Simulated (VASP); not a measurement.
# Cl2 in VASP: notebook

The runs below take Cl2 through single point, relaxation of the atoms, with r2SCANh.

All numbers are computed with VASP 6.6.1; they aren't measurements. Logs are shortened: lines on timing, memory, paths and dates and some standing lists are left out, and cuts for length are marked.

**1. The cell of the first run**

The cell holds a molecule in a box, 2 atoms: a = 12.000 Å, b = 12.500 Å, c = 13.000 Å, α = 90.00°, β = 90.00°, γ = 90.00°.

**2. Single point, r2SCANh**

POSCAR

```
Cl
1.0
   12.0000000000      0.0000000000      0.0000000000
    0.0000000000     12.5000000000      0.0000000000
    0.0000000000      0.0000000000     13.0000000000
Cl
2
Direct
    0.4500000000      0.4700000000      0.4237289709
    0.4500000000      0.4700000000      0.5762710291
```

INCAR.step1

```
PREC = Accurate
ENCUT = 520
EDIFF = 1E-5
ISMEAR = 0
SIGMA = 0.01
LREAL = False
LASPH = True
NELM = 60
ALGO = Normal
ISIF = 2
LWAVE = True
GGA = PE
NBANDS = 14
LUSENCCL = False
```

INCAR.step2

```
PREC = Accurate
ENCUT = 520
EDIFF = 1E-6
ISMEAR = 0
SIGMA = 0.01
LREAL = False
LASPH = True
NELM = 60
ALGO = Normal
ISIF = 2
LWAVE = False
LCHARG = True
METAGGA = R2SCAN
LHFCALC = True
AEXX = 0.1
LMIXTAU = True
PRECFOCK = Normal
LELF = True
LVHAR = True
ISTART = 1
NBANDS = 14
LUSENCCL = False
```

KPOINTS

```
regular mesh
0
Gamma
  1 1 1
```

Potentials or basis: VASP PAW PBE potentials, release 64 (Cl).

Run with:

```sh
$ cat potpaw_PBE.64/Cl/POTCAR > POTCAR
$ cp INCAR.step1 INCAR
$ mpirun -np 1 vasp_gam > vasp.out
$ cp INCAR.step2 INCAR
$ mpirun -np 1 vasp_gam > vasp.out
```

OUTCAR:

```text
PREC = Accurate
   ENCUT = 520
   EDIFF = 1E-6
   ISMEAR = 0
   LREAL = False
   LASPH = True
   NELM = 60
   ISIF = 2
   METAGGA = R2SCAN
   LHFCALC = True
   AEXX = 0.1
   PRECFOCK = Normal
   ISTART = 1

 ion  position               nearest neighbor table
   1  0.450  0.470  0.424-   2 1.98
   2  0.450  0.470  0.576-   1 1.98

  LATTYP: Found a simple orthorhombic cell.
 ALAT       =    12.0000000000
 B/A-ratio  =     1.0416666667
 C/A-ratio  =     1.0833333333

  Lattice vectors:

 A1 = (  12.0000000000,   0.0000000000,   0.0000000000)
 A2 = (   0.0000000000,  12.5000000000,   0.0000000000)
 A3 = (   0.0000000000,   0.0000000000,  13.0000000000)

Analysis of symmetry for initial positions (statically):
=====================================================================
 Subroutine PRICEL returns:
 Original cell was already a primitive cell.

 Routine SETGRP: Setting up the symmetry group for a
 simple orthorhombic supercell.

 Subroutine GETGRP returns: Found  8 space group operations
 (whereof  2 operations were pure point group operations)
 out of a pool of  8 trial point group operations.

The static configuration has the point symmetry C_1h.
 The point group associated with its full space group is D_2h.

Analysis of symmetry for dynamics (positions and initial velocities):
=====================================================================
 Subroutine PRICEL returns:
 Original cell was already a primitive cell.

 Routine SETGRP: Setting up the symmetry group for a
 simple orthorhombic supercell.

 Subroutine GETGRP returns: Found  8 space group operations
 (whereof  2 operations were pure point group operations)
 out of a pool of  8 trial point group operations.

The dynamic configuration has the point symmetry C_1h.
 The point group associated with its full space group is D_2h.

 Subroutine INISYM returns: Found  8 space group operations
 (whereof  2 operations are pure point group operations),
 and found     1 'primitive' translations

----------------------------------------------------------------------------------------

                                     Primitive cell

  volume of cell :    1950.0000

  direct lattice vectors                    reciprocal lattice vectors
    12.000000000  0.000000000  0.000000000     0.083333333  0.000000000  0.000000000
     0.000000000 12.500000000  0.000000000     0.000000000  0.080000000  0.000000000
     0.000000000  0.000000000 13.000000000     0.000000000  0.000000000  0.076923077

  length of vectors
    12.000000000 12.500000000 13.000000000     0.083333333  0.080000000  0.076923077

  position of ions in fractional coordinates (direct lattice)
     0.450000000  0.470000000  0.423728971
     0.450000000  0.470000000  0.576271029

  ion indices of the primitive-cell ions
   primitive index   ion index
                 1           1
                 2           2

----------------------------------------------------------------------------------------

 KPOINTS: regular mesh

Automatic generation of k-mesh.
 Grid dimensions read from file:
 generate k-points for:    1    1    1

 Generating k-lattice:

  Cartesian coordinates                     Fractional coordinates (reciprocal lattice)
     0.083333333  0.000000000  0.000000000     1.000000000  0.000000000  0.000000000
     0.000000000  0.080000000  0.000000000     0.000000000  1.000000000  0.000000000
     0.000000000  0.000000000  0.076923077     0.000000000  0.000000000  1.000000000

  Length of vectors
     0.083333333  0.080000000  0.076923077

  Shift w.r.t. Gamma in fractional coordinates (k-lattice)
     0.000000000  0.000000000  0.000000000

 Subroutine IBZKPT returns following result:
 ===========================================

 Found      1 irreducible k-points:

 Following reciprocal coordinates:
            Coordinates               Weight
  0.000000  0.000000  0.000000      1.000000
   k-points           NKPTS =      1   k-points in BZ     NKDIM =      1   number of bands    NBANDS=     14
   number of dos      NEDOS =    301   number of ions     NIONS =      2
   total plane-waves  NPLWV = 846720
   dimension x,y,z NGX =    90 NGY =   96 NGZ =   98
   dimension x,y,z NGXF=   180 NGYF=  192 NGZF=  196
   ions per type =               2
   NGX,Y,Z   is equivalent  to a cutoff of  12.47, 12.77, 12.53 a.u.
   NGXF,Y,Z  is equivalent  to a cutoff of  24.94, 25.54, 25.06 a.u.
 SYSTEM =  unknown system
   PREC   = accura    normal or accurate (medium, high low for compatibility)
   ISTART =      1    job   : 0-new  1-cont  2-samecut
   ICHARG =      0    charge: 1-file 2-atom 10-const
   ISPIN  =      1    spin polarized calculation?
   LNONCOLLINEAR =      F non collinear calculations
   LSORBIT =      F    spin-orbit coupling
   LASPH  =      T    aspherical Exc in radial PAW
   ENCUT  =  520.0 eV  38.22 Ry    6.18 a.u.  22.31 23.24 24.17*2*pi/ulx,y,z
   NELM   =     60;   NELMIN=  2; NELMDL=  0     # of ELM steps
   EDIFF  = 0.1E-05   stopping-criterion for ELM
   LREAL  =      F    real-space projection
   EDIFFG = 0.1E-04   stopping-criterion for IOM
   NSW    =      0    number of steps for IOM
   IBRION =     -1    ionic relax: 0-MD 1-quasi-New 2-CG
   NFREE  =      0    steps in history (QN), initial steepest desc. (CG)
   ISIF   =      2    stress and relaxation
   ISYM   =      3    0-nonsym 1-usesym 2-fastsym
   POTIM  = 0.5000    time-step for ionic-motion
   TEBEG  =    0.0;   TEEND  =   0.0 temperature during run
   PSTRESS=    0.0 pullay stress
   NELECT =      14.0000    total number of electrons
   NUPDOWN=      -1.0000    fix difference up-down
   EMIN   =  10.00;   EMAX   =-10.00  energy-range for DOS
   EFERMI =   0.00;   METHOD = LEGACY
   ISMEAR =     0;   SIGMA  =   0.01  broadening in eV -4-tet -1-fermi 0-gaus
   EFERMI_NEDOS =   21; number of points for ismear=-14 and -15
   IALGO  =     38    algorithm
   IMIX   =      1    mixing-type and parameters
     AMIX     =   0.40;   BMIX     =  1.00
     AMIX_MAG =   1.60;   BMIX_MAG =  1.00
  volume/ion in A,a.u.               =     975.00      6579.62
  Fermi-wavevector in a.u.,A,eV,Ry     =   0.315820  0.596813  1.357074  0.099742
  Thomas-Fermi vector in A             =   1.198322
   LORBIT       =      0    0 simple, 1 ext, 2 COOP (PROOUT), +10 PAW based schemes
   METAGGA = R2SCAN    functional components
   LHFCALC =     T    Hartree Fock is set to
   PRECFOCK=normal    Normal, Fast or Accurate (Low or Medium for compatibility)
   ENCUT4O =  -1.0   cutoff for four orbital integrals eV
   NKREDX  =     1    reduce k-point grid by
   NKREDY  =     1    reduce k-point grid by
   NKREDZ  =     1    reduce k-point grid by
   AEXX    =    0.1000 exact exchange contribution
   HFSCREEN=    0.0000 screening length (either q_TF or 0.3 A-1)
   HFSCREENC=   0.0000 screening length for correlation (either q_TF or 0.3 A-1)
   ENCUTFOCK=  -1.0 apply spherical cutoff to Coloumb kernel
   IVDW    =     0    specifies the selected vdW correction
   LEPSILON=     F    determine dielectric tensor
   LRPA    =     F    only Hartree local field effects (RPA)
 non-spin polarized calculation
 Gauss-broadening in eV      SIGMA  =   0.01
  energy-cutoff  :      520.00
  volume of cell :     1950.00
 maximum number of plane-waves:     26244
 NGX is ok and might be reduce to    90
  NGX = 70; NGY = 70; NGZ = 80

 number of electron      13.9999996 magnetization

 Free energy of the ion-electron system (eV)
  ---------------------------------------------------
  ext. energy  EPLUGINS =         0.00000000
  ---------------------------------------------------
  free energy    TOTEN  =       -12.17612892 eV

  energy without entropy =      -12.17612892  energy(sigma->0) =      -12.17612892

 E-fermi :  -7.8194     XC(G=0):  -0.3622

 val. band max:       -7.9227672649   @ k =   0.0000   0.0000   0.0000
 cond. band min:      -3.4442086963   @ k =   0.0000   0.0000   0.0000
 fundamental gap:      4.4785585686
 Fermi energy:        -7.8194445063

 k-point     1 :       0.0000    0.0000    0.0000
  band No.  band energies     occupation
      1     -25.3758      2.00000
      2     -20.7329      2.00000
      3     -12.7100      2.00000
      4     -10.8267      2.00000
      5     -10.8266      2.00000
      6      -7.9229      2.00000
      7      -7.9228      2.00000
      8      -3.4442      0.00000
      9       0.0500      0.00000
     10       0.8888      0.00000
     11       0.9690      0.00000
     12       1.0272      0.00000
     13       1.0413      0.00000
     14       1.1344      0.00000

------------------------ aborting loop because EDIFF is reached ----------------------------------------

  FORCE on cell =-STRESS in cart. coord.  units (eV):
  Direction    XX          YY          ZZ          XY          YZ          ZX
  --------------------------------------------------------------------------------------
  -------------------------------------------------------------------------------------
  Total       -0.0386856     -0.0390258     -0.4979499     -0.0000000      0.0000000      0.0000000
  in kB       -0.0317852     -0.0320647     -0.4091302     -0.0000000      0.0000000      0.0000000
  external PRESSURE =      -0.1576601 kB  Pullay stress =       0.0000000 kB

 VOLUME and BASIS-vectors are now :
 -----------------------------------------------------------------------------
  energy-cutoff  :      520.00
  volume of cell :     1950.00
      direct lattice vectors                 reciprocal lattice vectors
    12.000000000  0.000000000  0.000000000     0.083333333  0.000000000  0.000000000
     0.000000000 12.500000000  0.000000000     0.000000000  0.080000000  0.000000000
     0.000000000  0.000000000 13.000000000     0.000000000  0.000000000  0.076923077

 POSITION                                       TOTAL-FORCE (eV/Angst)
 -----------------------------------------------------------------------------------
      5.40000      5.87500      5.50848         0.000000      0.000000      0.226703
      5.40000      5.87500      7.49152         0.000000      0.000000     -0.226703
 -----------------------------------------------------------------------------------
    total drift:                               -0.000000      0.001477      0.000010

  FREE ENERGIE OF THE ION-ELECTRON SYSTEM (eV)
  ---------------------------------------------------
  free  energy   TOTEN  =       -12.1761289153 eV

  energy  without entropy=      -12.1761289153  energy(sigma->0) =      -12.17612892
```

Wall time 3.1 min (1 × NVIDIA H100 80GB with 1 thread of AMD EPYC 7R13 (Zen 3), shared host); peak memory 1.8 GiB.

What came out:

```
Free energy                     : -12.1761 eV
Largest force                   : 0.227 eV/Å
Gap between the frontier levels : 4.48 eV
```

Forces in eV/Å, atoms in the order of the input:
```
Cl   0.000  0.000  0.227
Cl   0.000  0.000 -0.227
```

Levels at points of the mesh, in eV from the valence-band top:
| k point | band 5 | band 6 | band 7 | band 8 | band 9 | band 10 |
| --- | --- | --- | --- | --- | --- | --- |
| (0.00, 0.00, 0.00) | -2.90 | 0.00 | 0.00 | 4.48 | 7.97 | 8.81 |

Caveat: the PAW data sets were made with another functional, which shifts forces and pressure a little.

**3. Relaxation of the atoms, r2SCANh**

POSCAR

```
Cl
1.0
   12.0000000000      0.0000000000      0.0000000000
    0.0000000000     12.5000000000      0.0000000000
    0.0000000000      0.0000000000     13.0000000000
Cl
2
Direct
    0.4500000000      0.4700000000      0.4234264462
    0.4500000000      0.4700000000      0.5765735538
```

INCAR.step1

```
SYSTEM = Cl
ALGO     = Normal         ! electronic algorithm
EDIFF    = 1E-5           ! SCF threshold, eV
ENCUT    = 520            ! plane-wave cutoff, eV
GGA      = PE             ! functional
ISMEAR   = 0              ! smearing method
LASPH    = .TRUE.         ! aspherical terms in the spheres
LCHARG   = .FALSE.        ! write CHGCAR
LREAL    = .FALSE.        ! projectors in reciprocal space
LUSENCCL = .FALSE.      
LWAVE    = .TRUE.         ! write WAVECAR
NBANDS   = 14             ! bands
NELM     = 60             ! most SCF steps
PREC     = Accurate       ! precision mode
SIGMA    = 0.01           ! smearing width, eV
```

INCAR.step2

```
SYSTEM = Cl
AEXX     = 0.1            ! exact-exchange fraction
ALGO     = Normal         ! electronic algorithm
EDIFF    = 1E-6           ! SCF threshold, eV
EDIFFG   = -0.01          ! ionic threshold
ENCUT    = 520            ! plane-wave cutoff, eV
IBRION   = 2              ! ionic algorithm
ISIF     = 2              ! what is computed and relaxed
ISMEAR   = 0              ! smearing method
ISTART   = 1            
LASPH    = .TRUE.         ! aspherical terms in the spheres
LCHARG   = .FALSE.        ! write CHGCAR
LHFCALC  = .TRUE.         ! exact exchange
LMIXTAU  = .TRUE.       
LREAL    = .FALSE.        ! projectors in reciprocal space
LUSENCCL = .FALSE.      
LWAVE    = .FALSE.        ! write WAVECAR
METAGGA  = R2SCAN         ! meta-GGA
NELM     = 60             ! most SCF steps
NSW      = 80             ! ionic steps
PREC     = Accurate       ! precision mode
PRECFOCK = Normal       
SIGMA    = 0.01           ! smearing width, eV
```

KPOINTS

```
k-points
0
G
  1 1 1
  0 0 0
```

Potentials or basis: VASP PAW PBE potentials, release 64 (Cl).

Run with:

```sh
$ cat potpaw_PBE.64/Cl/POTCAR > POTCAR
$ cp INCAR.step1 INCAR
$ mpirun -np 1 vasp_gam > vasp.out
$ cp INCAR.step2 INCAR
$ mpirun -np 1 vasp_gam > vasp.out
```

OUTCAR:

```text
SYSTEM = Cl
   AEXX = 0.1
   EDIFF = 1E-6
   EDIFFG = -0.01
   ENCUT = 520
   IBRION = 2
   ISIF = 2
   ISMEAR = 0
   ISTART = 1
   LASPH = .TRUE.
   LHFCALC = .TRUE.
   LREAL = .FALSE.
   METAGGA = R2SCAN
   NELM = 60
   NSW = 80
   PREC = Accurate
   PRECFOCK = Normal

 ion  position               nearest neighbor table
   1  0.450  0.470  0.423-   2 1.99
   2  0.450  0.470  0.577-   1 1.99

  LATTYP: Found a simple orthorhombic cell.
 ALAT       =    12.0000000000
 B/A-ratio  =     1.0416666667
 C/A-ratio  =     1.0833333333

[... 173 lines left out ...]
  Direction    XX          YY          ZZ          XY          YZ          ZX
  --------------------------------------------------------------------------------------
  -------------------------------------------------------------------------------------
  Total       -0.0386529     -0.0390215     -0.8060043      0.0000000      0.0000000      0.0000000
  in kB       -0.0317584     -0.0320612     -0.6622368      0.0000000      0.0000000      0.0000000
  external PRESSURE =      -0.2420188 kB  Pullay stress =       0.0000000 kB
[... 59 lines left out ...]
--------------------------------------- Ionic step        3  -------------------------------------------

 number of electron      13.9999997 magnetization

 Free energy of the ion-electron system (eV)
  ---------------------------------------------------
  ext. energy  EPLUGINS =         0.00000000
  ---------------------------------------------------
  free energy    TOTEN  =       -12.17739642 eV

  energy without entropy =      -12.17739642  energy(sigma->0) =      -12.17739642

 E-fermi :  -7.8274     XC(G=0):  -0.3233

 val. band max:       -7.8958256279   @ k =   0.0000   0.0000   0.0000
 cond. band min:      -3.3447075155   @ k =   0.0000   0.0000   0.0000
 fundamental gap:      4.5511181123
 Fermi energy:        -7.8274363308

 k-point     1 :       0.0000    0.0000    0.0000
  band No.  band energies     occupation
      1     -25.4546      2.00000
      2     -20.6988      2.00000
      3     -12.7360      2.00000
      4     -10.8640      2.00000
      5     -10.8638      2.00000
      6      -7.8960      2.00000
      7      -7.8958      2.00000
      8      -3.3447      0.00000
      9       0.0820      0.00000
     10       0.9220      0.00000
     11       1.0159      0.00000
[... 27 lines left out ...]
  FREE ENERGIE OF THE ION-ELECTRON SYSTEM (eV)
  ---------------------------------------------------
  free  energy   TOTEN  =       -12.1773964186 eV

  energy  without entropy=      -12.1773964186  energy(sigma->0) =      -12.17739642

 reached required accuracy - stopping structural energy minimisation
```

OUTCAR.step1:

```text
SYSTEM = Cl
   EDIFF = 1E-5
   ENCUT = 520
   GGA = PE
   ISMEAR = 0
   LASPH = .TRUE.
   LREAL = .FALSE.
[... 216 lines left out ...]
      5.40000      5.87500      5.50454         0.000000      0.000000     -0.052713
      5.40000      5.87500      7.49546         0.000000      0.000000      0.052713
 -----------------------------------------------------------------------------------
    total drift:                                0.000000      0.000025     -0.000000

  FREE ENERGIE OF THE ION-ELECTRON SYSTEM (eV)
  ---------------------------------------------------
  free  energy   TOTEN  =        -3.5977416031 eV

  energy  without entropy=       -3.5977416031  energy(sigma->0) =       -3.59774160
```

OSZICAR.step1:

```text
N       E                     dE             d eps       ncg     rms          rms(c)
DAV:   1     0.151771118215E+03    0.15177E+03   -0.26676E+03    28   0.532E+02
DAV:   2     0.581195201368E+02   -0.93652E+02   -0.86968E+02    48   0.735E+01
DAV:   3     0.185656614056E+01   -0.56263E+02   -0.55930E+02    40   0.797E+01
DAV:   4    -0.380159372599E+01   -0.56582E+01   -0.56570E+01    28   0.364E+01
DAV:   5    -0.387226452175E+01   -0.70671E-01   -0.70670E-01    48   0.435E+00    0.110E+01
DAV:   6    -0.367248218370E+01    0.19978E+00   -0.13236E-01    34   0.218E+00    0.722E+00
DAV:   7    -0.359873824111E+01    0.73744E-01   -0.31475E-01    28   0.326E+00    0.703E-01
DAV:   8    -0.359365588637E+01    0.50824E-02   -0.38684E-02    28   0.126E+00    0.317E-01
DAV:   9    -0.359429214028E+01   -0.63625E-03   -0.93554E-04    36   0.206E-01    0.715E-02
DAV:  10    -0.359529581376E+01   -0.10037E-02   -0.13601E-04    36   0.691E-02    0.833E-02
DAV:  11    -0.359578628663E+01   -0.49047E-03   -0.89336E-05    36   0.428E-02    0.137E-02
DAV:  12    -0.359649608053E+01   -0.70979E-03   -0.57042E-05    36   0.342E-02    0.168E-02
DAV:  13    -0.359717200078E+01   -0.67592E-03   -0.83920E-05    36   0.364E-02    0.138E-02
DAV:  14    -0.359750978187E+01   -0.33778E-03   -0.16400E-05    48   0.175E-02    0.125E-02
DAV:  15    -0.359761582554E+01   -0.10604E-03   -0.57854E-06    36   0.984E-03    0.399E-03
DAV:  16    -0.359771342864E+01   -0.97603E-04   -0.47176E-06    28   0.871E-03    0.127E-03
DAV:  17    -0.359773264599E+01   -0.19217E-04   -0.73079E-07    48   0.342E-03    0.714E-04
DAV:  18    -0.359774160306E+01   -0.89571E-05   -0.20836E-07    20   0.205E-03
   1 F= -.35977416E+01 E0= -.35977416E+01  d E =-.407079E-26
```

Run time: 4.2 min. Hardware: 1 × NVIDIA H100 80GB with 1 thread of AMD EPYC 7R13 (Zen 3), shared host; peak memory 1.7 GiB.

What came out:

```
Free energy                     : -12.1774 eV
Energy gained by relaxing       : 1.8 meV/atom
Ionic steps                     : 3
Gap between the frontier levels : 4.55 eV
```

Forces in eV/Å, atoms in the order of the input:
```
Cl   0.000  0.000 -0.002
Cl   0.000  0.000  0.002
```

Step by step:
```
step  energy change (eV)  largest force (eV/Å)  pressure (GPa)
   1              0.0000                0.3805           -0.02
   2             -0.0003                0.3889            0.02
   3             -0.0037                0.0024            0.00
```

Final structure:
```
Cl
1.0
    12.00000    0.00000    0.00000
     0.00000   12.50000    0.00000
     0.00000    0.00000   13.00000
Cl
2
Direct
  0.45000 0.47000 0.42416
  0.45000 0.47000 0.57584
```

Levels at points of the mesh, in eV from the valence-band top:
```
           k point  band 4  band 5  band 6  band 7  band 8  band 9  band 10  band 11
(0.00, 0.00, 0.00)   -2.97   -2.97    0.00    0.00    4.55    7.98     8.82     8.91
```

Caveat: the PAW data sets were made with another functional, which shifts forces and pressure a little.
